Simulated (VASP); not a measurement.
# Ta3N3O (a cell with a defect) in VASP: relaxation of cell and atoms with PBEsol

Aim: the relaxation of cell and atoms of Ta3N3O (a cell with a defect) with PBEsol.

Program: VASP 6.6.1. These are calculated values, not measurements. Logs are shortened: lines on timing, memory, paths and dates and some standing lists are left out, and cuts for length are marked.

### 1 Starting point

The cell holds a defect, 7 atoms: a = 4.400 Å, b = 4.400 Å, c = 4.400 Å, α = 90.00°, β = 90.00°, γ = 90.00°.

The cell was built by a generator and needn't be a form met in nature.

### 2 Relaxation of cell and atoms, PBEsol

The input, INCAR:

```
SYSTEM = Ta3N3O
ALGO     = Normal         ! electronic algorithm
EDIFF    = 1E-6           ! SCF threshold, eV
EDIFFG   = -0.02          ! ionic threshold
ENCUT    = 600            ! plane-wave cutoff, eV
GGA      = PS             ! functional
IBRION   = 2              ! ionic algorithm
ISIF     = 3              ! what is computed and relaxed
ISMEAR   = 1              ! smearing method
KPAR     = 4            
LASPH    = .TRUE.         ! aspherical terms in the spheres
LCHARG   = .FALSE.        ! write CHGCAR
LREAL    = .FALSE.        ! projectors in reciprocal space
LWAVE    = .FALSE.        ! write WAVECAR
NELM     = 100            ! most SCF steps
NSW      = 60             ! ionic steps
PREC     = Accurate       ! precision mode
SIGMA    = 0.2            ! smearing width, eV
```

The input, KPOINTS:

```
k-points
0
G
  10 10 10
  0 0 0
```

The input, POSCAR:

```
Ta3N3O
1.0
    4.4000000000      0.0000000000      0.0000000000
    0.0000000000      4.4000000000      0.0000000000
    0.0000000000      0.0000000000      4.4000000000
Ta N O
3 3 1
Direct
    0.0000000000      0.5000000000      0.5000000000
    0.5000000000      0.0000000000      0.5000000000
    0.5000000000      0.5000000000      0.0000000000
    0.5000000000      0.0000000000      0.0000000000
    0.0000000000      0.5000000000      0.0000000000
    0.0000000000      0.0000000000      0.5000000000
    0.5000000000      0.5000000000      0.5000000000
```

Potentials or basis: VASP PAW PBE potentials, release 64 (Ta_pv, N, O).

Run with:

```bash
cat potpaw_PBE.64/Ta_pv/POTCAR potpaw_PBE.64/N/POTCAR potpaw_PBE.64/O/POTCAR > POTCAR
mpirun -np 4 vasp_std > vasp.out
```

OUTCAR:

```text
SYSTEM = Ta3N3O
   EDIFF = 1E-6
   EDIFFG = -0.02
   ENCUT = 600
   GGA = PS
   IBRION = 2
   ISIF = 3
   ISMEAR = 1
   LASPH = .TRUE.
   LREAL = .FALSE.
   NELM = 100
   NSW = 60
   PREC = Accurate

 ion  position               nearest neighbor table
   1  0.000  0.500  0.500-   5 2.20   6 2.20   7 2.20   5 2.20   6 2.20   7 2.20   3 3.11   2 3.11
                             2 3.11   2 3.11   3 3.11   3 3.11   3 3.11   2 3.11
   2  0.500  0.000  0.500-   4 2.20   6 2.20   7 2.20   4 2.20   7 2.20   6 2.20   3 3.11   1 3.11
                             3 3.11   1 3.11   3 3.11   1 3.11   3 3.11   1 3.11
   3  0.500  0.500  0.000-   4 2.20   5 2.20   7 2.20   7 2.20   4 2.20   5 2.20   2 3.11   2 3.11
                             2 3.11   1 3.11   2 3.11   1 3.11   1 3.11   1 3.11
   4  0.500  0.000  0.000-   2 2.20   3 2.20   2 2.20   3 2.20
   5  0.000  0.500  0.000-   1 2.20   3 2.20   1 2.20   3 2.20
   6  0.000  0.000  0.500-   1 2.20   2 2.20   1 2.20   2 2.20
   7  0.500  0.500  0.500-   1 2.20   2 2.20   3 2.20   3 2.20   2 2.20   1 2.20

  LATTYP: Found a simple cubic cell.
 ALAT       =     4.4000000000

  Lattice vectors:

 A1 = (   4.4000000000,   0.0000000000,   0.0000000000)
 A2 = (   0.0000000000,   4.4000000000,   0.0000000000)
 A3 = (   0.0000000000,   0.0000000000,   4.4000000000)

Analysis of symmetry for initial positions (statically):
=====================================================================
 Subroutine PRICEL returns:
 Original cell was already a primitive cell.

 Routine SETGRP: Setting up the symmetry group for a
 simple cubic supercell.

 Subroutine GETGRP returns: Found 48 space group operations
 (whereof 48 operations were pure point group operations)
 out of a pool of 48 trial point group operations.

The static configuration has the point symmetry O_h .

Analysis of symmetry for dynamics (positions and initial velocities):
=====================================================================
 Subroutine PRICEL returns:
 Original cell was already a primitive cell.

 Routine SETGRP: Setting up the symmetry group for a
 simple cubic supercell.

 Subroutine GETGRP returns: Found 48 space group operations
 (whereof 48 operations were pure point group operations)
 out of a pool of 48 trial point group operations.

The dynamic configuration has the point symmetry O_h .

 Subroutine INISYM returns: Found 48 space group operations
 (whereof 48 operations are pure point group operations),
 and found     1 'primitive' translations

[... 118 lines left out ...]
   EFERMI =   0.00;   METHOD = LEGACY
   ISMEAR =     1;   SIGMA  =   0.20  broadening in eV -4-tet -1-fermi 0-gaus
   EFERMI_NEDOS =   21; number of points for ismear=-14 and -15
   IALGO  =     38    algorithm
   IMIX   =      4    mixing-type and parameters
     AMIX     =   0.40;   BMIX     =  1.00
     AMIX_MAG =   1.60;   BMIX_MAG =  1.00
  volume/ion in A,a.u.               =      12.17        82.12
  Fermi-wavevector in a.u.,A,eV,Ry     =   1.406328  2.657575 26.909052  1.977760
  Thomas-Fermi vector in A             =   2.528700
   LORBIT       =      0    0 simple, 1 ext, 2 COOP (PROOUT), +10 PAW based schemes
   GGA     = PS    functional components
   LHFCALC =     F    Hartree Fock is set to
   AEXX    =    0.0000 exact exchange contribution
   IVDW    =     0    specifies the selected vdW correction
   LEPSILON=     F    determine dielectric tensor
   LRPA    =     F    only Hartree local field effects (RPA)
 conjugate gradient relaxation of ions
 non-spin polarized calculation
 Methfessel and Paxton  Order N= 1 SIGMA  =   0.20
  energy-cutoff  :      600.00
  volume of cell :       85.18
 maximum number of plane-waves:      2897
 NGX is ok and might be reduce to    36
   NGX = 17   NGY = 17   NGZ = 17

--------------------------------------- Ionic step        1  -------------------------------------------

 number of electron      54.0000003 magnetization

 Free energy of the ion-electron system (eV)
  ---------------------------------------------------
  ext. energy  EPLUGINS =         0.00000000
  ---------------------------------------------------
  free energy    TOTEN  =       -75.80409811 eV

  energy without entropy =      -75.80666919  energy(sigma->0) =      -75.80495514

------------------------ aborting loop because EDIFF is reached ----------------------------------------

  FORCE on cell =-STRESS in cart. coord.  units (eV):
  Direction    XX          YY          ZZ          XY          YZ          ZX
  --------------------------------------------------------------------------------------
  -------------------------------------------------------------------------------------
  Total      -12.7953749    -12.7953749    -12.7953749      0.0000000     -0.0000000      0.0000000
  in kB     -240.6609174   -240.6609174   -240.6609174      0.0000000     -0.0000000      0.0000000
  external PRESSURE =    -240.6609174 kB  Pullay stress =       0.0000000 kB
[... 151 lines left out ...]
--------------------------------------- Ionic step        5  -------------------------------------------

 number of electron      54.0000001 magnetization

 Free energy of the ion-electron system (eV)
  ---------------------------------------------------
  ext. energy  EPLUGINS =         0.00000000
  ---------------------------------------------------
  free energy    TOTEN  =       -76.41477765 eV

  energy without entropy =      -76.41477257  energy(sigma->0) =      -76.41477596

 E-fermi :   7.1711     XC(G=0): -12.7777

 val. band max:        7.1689858358   @ k =   0.5000   0.1000   0.0000
 cond. band min:       7.1765660472   @ k =   0.4000   0.3000   0.2000
 fundamental gap:      0.0075802114
 Fermi energy:         7.1711013927

 k-point     1 :       0.0000    0.0000    0.0000
  band No.  band energies     occupation
      1     -29.1543      2.00000
      2     -29.1543      2.00000
      3     -29.1543      2.00000
      4     -28.4533      2.00000
      5     -28.4533      2.00000
      6     -28.4533      2.00000
[... 829 lines left out ...]
     31       9.1423     -0.00000
     32       9.4210     -0.00000

 [... further k-points ...]

------------------------ aborting loop because EDIFF is reached ----------------------------------------

  FORCE on cell =-STRESS in cart. coord.  units (eV):
  Direction    XX          YY          ZZ          XY          YZ          ZX
  --------------------------------------------------------------------------------------
  -------------------------------------------------------------------------------------
  Total        0.0868488      0.0868488      0.0868488      0.0000000      0.0000000     -0.0000000
  in kB        1.7915656      1.7915656      1.7915656      0.0000000      0.0000000     -0.0000000
  external PRESSURE =       1.7915656 kB  Pullay stress =       0.0000000 kB
[... 22 lines left out ...]
  FREE ENERGIE OF THE ION-ELECTRON SYSTEM (eV)
  ---------------------------------------------------
  free  energy   TOTEN  =       -76.4147776457 eV

  energy  without entropy=      -76.4147725743  energy(sigma->0) =      -76.41477596

 reached required accuracy - stopping structural energy minimisation
```

Run time: 2.6 min. Hardware: 4 MPI ranks of Intel Xeon Platinum 8488C (Sapphire Rapids), shared host; peak memory 0.33 GiB.

Results:

```
Free energy                            : -76.4148 eV
Relaxed volume                         : 11.10 Å³/atom
Relaxed cell                           : a = 4.267 Å, b = 4.267 Å, c = 4.267 Å, α = 90.00°, β = 90.00°, γ = 90.00°
Space group after relaxing (to 0.05 Å) : Pm-3m (No. 221)
Energy gained by relaxing              : 87.2 meV/atom
Ionic steps                            : 5
Pressure after relaxing                : 0.2 GPa
Band gap on the k mesh                 : none (metal or under the smearing width)
```

Step by step:
```csv
step,energy change (eV),largest force (eV/Å),pressure (GPa),volume (Å³)
1,0.0000,0.0000,-24.07,85.18
2,2.5093,0.0000,89.93,64.58
3,-0.6081,0.0000,-1.85,78.16
4,-0.6106,0.0000,-0.41,77.81
5,-0.6107,0.0000,0.18,77.67
```

Final structure:
```xyz
7
Lattice="4.2666 0.0000 0.0000 0.0000 4.2666 0.0000 0.0000 0.0000 4.2666" Properties=species:S:1:pos:R:3 pbc="T T T"
Ta    0.0000    2.1333    2.1333
Ta    2.1333    0.0000    2.1333
Ta    2.1333    2.1333    0.0000
N     2.1333    0.0000    0.0000
N     0.0000    2.1333    0.0000
N     0.0000    0.0000    2.1333
O     2.1333    2.1333    2.1333
```

Levels at points of the mesh, in eV from the Fermi level:
| k point | band 23 | band 24 | band 25 | band 26 | band 27 | band 28 | band 29 | band 30 | band 31 | band 32 |
| --- | --- | --- | --- | --- | --- | --- | --- | --- | --- | --- |
| (0.00, 0.00, 0.00) | -2.53 | -2.53 | -2.53 | -1.37 | -1.37 | -1.37 | 0.63 | 0.63 | 0.63 | 1.16 |
| (0.50, 0.00, 0.00) | -2.95 | -2.78 | -2.78 | -2.60 | -0.30 | 0.19 | 0.19 | 1.27 | 1.27 | 1.47 |
| (0.50, 0.50, 0.00) | -4.49 | -4.49 | -0.76 | -0.34 | 0.84 | 1.58 | 1.58 | 1.92 | 2.06 | 2.07 |
| (0.50, 0.50, 0.50) | -6.60 | -1.84 | -1.84 | 1.90 | 1.90 | 1.90 | 2.59 | 2.59 | 2.59 | 3.97 |

Caveat: the PAW data sets were made with another functional, which shifts forces and pressure a little.
